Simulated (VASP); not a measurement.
All values below come from TPSS meta-GGA, VASP's PBE PAW potentials (set 64) (plane waves; VASP).

VASP input:

File POSCAR:
```
AuAl2
4.2628230
  0.0000000000   0.7071067278   0.7071067278
  0.7071067278   0.0000000000   0.7071067278
  0.7071067278   0.7071067278   0.0000000000
Al Au
2 1
Direct
  0.2500000000   0.2500000000   0.2500000000
  0.7500000000   0.7500000000   0.7500000000
  0.0000000000   0.0000000000   0.0000000000
```

INCAR:
```
ISMEAR = -5
EDIFF = 1E-7
ALGO = Normal
ISIF = 2
LEFG = .TRUE.
NELM = 100   # most electronic steps
METAGGA = TPSS
NEDOS = 601
LMAXMIX = 6   # l cut-off of mixed one-centre charges
LREAL = .FALSE.
LMIXTAU = .TRUE.
LORBIT = 11
PREC = Accurate
ENCUT = 520
LCHARG = .FALSE.
LWAVE = .FALSE.
LASPH = .TRUE.   # aspherical one-centre terms
SYSTEM = AuAl2
```

### KPOINTS_OPT
```
k-points along high-symmetry lines
10
Line-mode
Reciprocal
  0.000000   0.000000   0.000000 ! GAMMA
  0.500000   0.000000   0.500000 ! X

  0.500000   0.000000   0.500000 ! X
  0.625000   0.250000   0.625000 ! U

  0.375000   0.375000   0.750000 ! K
  0.000000   0.000000   0.000000 ! GAMMA

  0.000000   0.000000   0.000000 ! GAMMA
  0.500000   0.500000   0.500000 ! L

  0.500000   0.500000   0.500000 ! L
  0.500000   0.250000   0.750000 ! W

  0.500000   0.250000   0.750000 ! W
  0.500000   0.000000   0.500000 ! X
```

File KPOINTS:
```
Automatic mesh
0
Gamma
10 10 10
0 0 0
```

POTCAR, in this order: Al Au (PBE.64 set). Program: vasp_std.

Unless said otherwise, spin-orbit coupling is left out, though it shifts the bands of the heavy elements here.

**Question.** Estimate the energy per atom (σ→0), band gap (over mesh and band path).

**Answer.** 
```
Item                                                                   Value
----------------------------------  ----------------------------------------
energy per atom (σ→0)                                         -6.797 eV/atom
band gap (over mesh and band path)  none (metal, semimetal or under 0.01 eV)
```

File OSZICAR:
```
...
DAV:  15    -0.203896819846E+02   -0.25373E-04   -0.34371E-05  1176   0.645E-02    0.649E-03
DAV:  16    -0.203896844322E+02   -0.24475E-05   -0.26919E-06  1280   0.236E-02    0.495E-03
DAV:  17    -0.203896841686E+02    0.26356E-06   -0.69717E-07  1220   0.983E-03    0.163E-03
DAV:  18    -0.203896840270E+02    0.14164E-06   -0.20460E-07  1180   0.576E-03    0.508E-04
DAV:  19    -0.203896839381E+02    0.88809E-07   -0.70532E-08   780   0.424E-03
   1 F= -.20389684E+02 E0= -.20389684E+02  d E =0.000000E+00
       N       E                     dE             ncg
       N       E                     dE             ncg
```

The compound is AuAl2 in the fluorite structure. It was relaxed first. The electron count is odd and the run is not spin-polarised, which forces a metal.
